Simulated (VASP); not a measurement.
A convergence study with VASP on PbS (rock salt): a few settings are varied, all else stays as given below, so the limit is that of these other settings. The cell's lengths are 1 % over those of the tabulated start and one atom is moved, so it is off equilibrium.

```xyz
2
Lattice="0.0000 2.9997 2.9997 2.9997 0.0000 2.9997 2.9997 2.9997 0.0000" Properties=species:S:1:pos:R:3 pbc="T T T"
Pb     0.0000     0.0000     0.0000
S      3.0603     2.9997     2.9997
```

Level of theory: LDA (Ceperley-Alder, Perdew-Zunger), VASP's LDA PAW potentials (set 64) (plane waves; VASP). The last row used: LREAL = Auto, 600 eV cut-off, 7×7×7 Γ-centred mesh, Gaussian smearing of 0.050 eV, potentials Pb_d S.

```json
[
 {"setting": "ENCUT = 300, LREAL = .FALSE., PREC = Normal", "E (eV/atom)": "-4.9713", "pressure (GPa)": "-4.70", "plane waves": "646"},
 {"setting": "ENCUT = 400, LREAL = .FALSE., PREC = Normal", "E (eV/atom)": "-4.9732", "pressure (GPa)": "-4.25", "plane waves": "990"},
 {"setting": "ENCUT = 500, LREAL = .FALSE., PREC = Normal", "E (eV/atom)": "-4.9732", "pressure (GPa)": "-4.25", "plane waves": "1383"},
 {"setting": "ENCUT = 600, LREAL = .FALSE., PREC = Normal", "E (eV/atom)": "-4.9733", "pressure (GPa)": "-4.20", "plane waves": "1823"},
 {"setting": "ENCUT = 300, LREAL = .FALSE., PREC = Accurate", "E (eV/atom)": "-4.9713", "pressure (GPa)": "-4.70", "plane waves": "646"},
 {"setting": "ENCUT = 400, LREAL = .FALSE., PREC = Accurate", "E (eV/atom)": "-4.9732", "pressure (GPa)": "-4.24", "plane waves": "990"},
 {"setting": "ENCUT = 500, LREAL = .FALSE., PREC = Accurate", "E (eV/atom)": "-4.9732", "pressure (GPa)": "-4.24", "plane waves": "1383"},
 {"setting": "ENCUT = 600, LREAL = .FALSE., PREC = Accurate", "E (eV/atom)": "-4.9733", "pressure (GPa)": "-4.20", "plane waves": "1823"},
 {"setting": "ENCUT = 300, LREAL = Auto, PREC = Normal", "E (eV/atom)": "…", "pressure (GPa)": "…", "plane waves": "646"},
 {"setting": "ENCUT = 400, LREAL = Auto, PREC = Normal", "E (eV/atom)": "…", "pressure (GPa)": "…", "plane waves": "990"},
 {"setting": "ENCUT = 500, LREAL = Auto, PREC = Normal", "E (eV/atom)": "-4.9739", "pressure (GPa)": "-4.15", "plane waves": "1383"},
 {"setting": "ENCUT = 600, LREAL = Auto, PREC = Normal", "E (eV/atom)": "-4.9758", "pressure (GPa)": "-4.40", "plane waves": "1823"},
 {"setting": "ENCUT = 300, LREAL = Auto, PREC = Accurate", "E (eV/atom)": "-4.9720", "pressure (GPa)": "-4.70", "plane waves": "646"},
 {"setting": "ENCUT = 400, LREAL = Auto, PREC = Accurate", "E (eV/atom)": "-4.9730", "pressure (GPa)": "-4.25", "plane waves": "990"},
 {"setting": "ENCUT = 500, LREAL = Auto, PREC = Accurate", "E (eV/atom)": "-4.9740", "pressure (GPa)": "-4.23", "plane waves": "1383"},
 {"setting": "ENCUT = 600, LREAL = Auto, PREC = Accurate", "E (eV/atom)": "-4.9739", "pressure (GPa)": "-4.21", "plane waves": "1823"}
]
```

Q: Some entries are withheld; supply them.

A: 
- ENCUT = 300, LREAL = Auto, PREC = Normal, E (eV/atom): -4.9703
- ENCUT = 300, LREAL = Auto, PREC = Normal, pressure (GPa): -4.68
- ENCUT = 400, LREAL = Auto, PREC = Normal, E (eV/atom): -4.9727
- ENCUT = 400, LREAL = Auto, PREC = Normal, pressure (GPa): -4.33

Left out are rungs that failed or repeat a setting and relaxations that didn't move; long series are thinned to 24 rows.

The compound is PbS in the rock salt structure. The cell was not relaxed at this level, it is distorted from the ideal structure.
